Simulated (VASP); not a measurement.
OSZICAR of a VASP run on C (space group Fd-3m):

File OSZICAR:
```
       N       E                     dE             d eps       ncg     rms          rms(c)
DAV:   1    -0.812585948992E+01   -0.81259E+01   -0.45086E+03  1552   0.784E+02
DAV:   2    -0.188233241467E+02   -0.10697E+02   -0.10060E+02  2120   0.853E+01
DAV:   3    -0.188744170156E+02   -0.51093E-01   -0.51093E-01  1464   0.692E+00
DAV:   4    -0.188744741689E+02   -0.57153E-04   -0.57153E-04  1864   0.215E-01
DAV:   5    -0.188744741800E+02   -0.11038E-07   -0.11038E-07  1464   0.225E-03    0.596E+00
DAV:   6    -0.183330890321E+02    0.54139E+00   -0.40557E-01  1392   0.512E+00    0.361E+00
DAV:   7    -0.181492555065E+02    0.18383E+00   -0.45014E-01  1568   0.550E+00    0.859E-01
DAV:   8    -0.181506042491E+02   -0.13487E-02   -0.17793E-03  1392   0.480E-01    0.496E-02
DAV:   9    -0.181506178789E+02   -0.13630E-04   -0.13070E-04  1944   0.100E-01    0.283E-02
DAV:  10    -0.181506303874E+02   -0.12508E-04   -0.12531E-05  1384   0.418E-02    0.691E-03
DAV:  11    -0.181506302136E+02    0.17387E-06   -0.32696E-08   904   0.208E-03
   1 F= -.18150630E+02 E0= -.18150630E+02  d E =-.618373E-11
```

Problem. Which electronic solver shows in the log?

Solution. It is blocked Davidson (ALGO = Normal, or the opening steps of other solvers). The INCAR had ALGO = Normal.

Problem. Can the final energy be trusted as converged?

Solution. The calculation finished and met its thresholds. It stopped with EDIFF = 1E-6, NELM = 100 (PBE GGA, plane waves, VASP's PBE PAW potentials (set 64)).

The structure is diamond from a computed database's entry, with the cell compressed (a = 3.511 Å, a pressure of about 21 GPa at this level), so the energy isn't that of diamond at equilibrium. The cell was not relaxed at this level.
